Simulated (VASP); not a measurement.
Data:

```xyz
5
Lattice="3.7914 0.0000 0.0000 0.0000 3.7914 0.0000 0.0000 0.0000 3.7914" Properties=species:S:1:pos:R:3 pbc="T T T"
Sr     0.0000     0.0000     0.0000
Al     1.8957     1.8957     1.8957
O      1.8957     1.8957     0.0000
O      0.0000     1.8957     1.8957
O      1.8957     0.0000     1.8957
```

All values below come from PBEsol GGA, VASP's PBE PAW potentials (set 64) (plane waves; VASP). Settings: 520 eV cut-off, 9×9×9 Γ-centred mesh, tetrahedra with Blöchl corrections, potentials Sr_sv Al O.

The run has a spin-polarised start. Other spin orders were not tried in this run.

Q: Predict the cell moment, energy per atom (σ→0), band gap (on the k-mesh) with the smallest direct gap where there is one.

A: 
| Property | Result |
|---|---|
| band gap (on the k-mesh) | none (metal, semimetal or under 0.01 eV) |
| cell moment | 0.90 μB |
| energy per atom (σ→0) | -676.8 kJ/mol of atoms |

Q: Give the moment on each site (PAW-sphere projection).

A: 
```
site  moment (μB)
----  -----------
Sr1         -0.01
Al2         -0.01
O3           0.26
O4           0.26
O5           0.26
```

Total energies compare only between runs with the same potentials, cut-off and functional.

The structure comes from a computed database's SrAlO3 entry (Pm-3m); how it stands against other phases isn't given here. It was relaxed first.
